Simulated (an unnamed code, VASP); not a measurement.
## Two plane-wave programs on AlSb2Br2

```
Al Sb Br
1.0
     4.61796    0.00000    0.00000
    -2.30898    3.99927    0.00000
     0.00000    0.00000    7.84038
Al Sb Br
1 2 2
Direct
  0.00000 0.00000 0.00000
  0.33333 0.66667 0.62000
  0.66667 0.33333 0.38000
  0.33333 0.66667 0.26000
  0.66667 0.33333 0.74000
```

Alike in both runs: task relaxation of cell and atoms; functional PBE; k mesh 6 × 6 × 2; occupations gaussian, width 0.1 eV; no spin polarisation.

|  | VASP | unnamed code |
| --- | --- | --- |
| version | VASP 6.6.1 | unnamed code |
| potentials or method | VASP PAW PBE potentials, release 64 (Al, Sb, Br) | scalar-relativistic, plane waves, PAW |
| plane-wave cutoff (eV) | 600 | 420 |
| valence electrons in the cell | 27 | 47 |

The unnamed code gave:

```
gap on the k mesh at the Fermi level, each at its own relaxed structure (eV) : none
relaxed volume (Å³/atom)                                                     : 37.13
relaxed cell length with the largest relative difference (Å)                 : 12.818
energy change over the relaxation (meV/atom)                                 : -1198
```

Problem. Which values does VASP return?

Solution. gap on the k mesh at the Fermi level, each at its own relaxed structure (eV): none; relaxed volume (Å³/atom): 34.91; relaxed cell length with the largest relative difference (Å): 12.073; energy change over the relaxation (meV/atom): -1186.

A gap of «none» marks a metal or a gap that the smearing closes. One of these differences is far larger than is usual between the two programs; its cause wasn't traced. The two sets of potentials don't hold the same shells in valence.

Caveats: the k mesh is coarse (spacing up to 0.40 Å⁻¹), so the values aren't converged; the volume moved by over 15 % (VASP); this functional lacks dispersion, which binds the layers, so the pressure and a relaxed spacing across them are unreliable, and here the layers came unbound; an odd number of electrons without spin polarisation forces a metal; a magnetic or distorted state may lie lower. Spin-orbit coupling is left out, which matters for the levels of Sb.

Cost of the runs:

- unnamed code: 111 s of wall time on 1 thread of an Arm Neoverse V2, started by `dft run input.yaml --threads 1 --pin off --max-ram 2560MiB --backend cpu --events-out ev --progress --plain --runs-dir out`.

Each time is that of a single run on a shared host, so it is rough. The unnamed code's time covers its whole relaxation, of 22 steps. The unnamed code was a development build. These times show the scale of the cost.
